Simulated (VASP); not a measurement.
SnBiO2: single point with PBE

SnBiO2:

```
Sn Bi O
1.0
     3.37682    0.00000    0.00000
    -1.68841    2.92441    0.00000
     0.00000    0.00000   13.68242
Sn Bi O
2 2 4
Direct
  0.00000 0.00000 0.00000
  0.00000 0.00000 0.50000
  0.00000 0.00000 0.25000
  0.00000 0.00000 0.75000
  0.66667 0.33333 0.88849
  0.33333 0.66667 0.11151
  0.33333 0.66667 0.38849
  0.66667 0.33333 0.61151
```

The cell was built by a generator and needn't be a form met in nature.

* Program: VASP 6.6.1
* Task: single point
* Functional: PBE
* Potentials or basis: VASP PAW PBE potentials, release 64 (Sn_d, Bi_d, O)
* Cutoff: 520 eV
* k mesh: 12 × 12 × 4
* Occupations: gaussian, width 0.1 eV
* Spin: no spin polarisation

The pressure is 0.0 GPa. The largest force is 0.010 eV/Å and the band gap on the k mesh is none (metal or under the smearing width).

Forces in eV/Å, atoms in the order of the input:
```
Sn   0.000  0.000  0.000
Sn   0.000  0.000  0.000
Bi   0.000  0.000  0.000
Bi   0.000  0.000  0.000
O    0.000  0.000 -0.010
O    0.000  0.000  0.010
O    0.000  0.000 -0.010
O    0.000  0.000  0.010
```

Stress tensor (GPa, compression positive):
```
-0.05  0.00  0.00
 0.00 -0.05  0.00
 0.00  0.00  0.05
```

Levels at points of the mesh, in eV from the Fermi level:
```
           k point  band 37  band 38  band 39  band 40  band 41  band 42  band 43  band 44  band 45  band 46
(0.00, 0.00, 0.00)    -2.86    -2.78    -2.78    -0.81    -0.46     2.16     2.51     5.16     5.16     5.19
(0.50, 0.00, 0.00)    -3.35    -3.00    -2.06    -2.02    -0.93     0.39     0.45     2.12     2.28     2.69
(0.00, 0.00, 0.50)    -2.81    -2.81    -1.94    -1.94     0.78     0.78     4.03     4.03     5.17     5.17
(0.50, 0.00, 0.50)    -3.14    -3.14    -2.51    -2.51    -0.13    -0.13     1.13     1.13     2.82     2.82
```

It took 12 min on 1 thread of AMD EPYC 9R45 96-Core Processor (Zen 5), on a shared host, peak memory 0.46 GiB.

Caveat: spin-orbit coupling is left out, which moves the levels of the heavy elements.
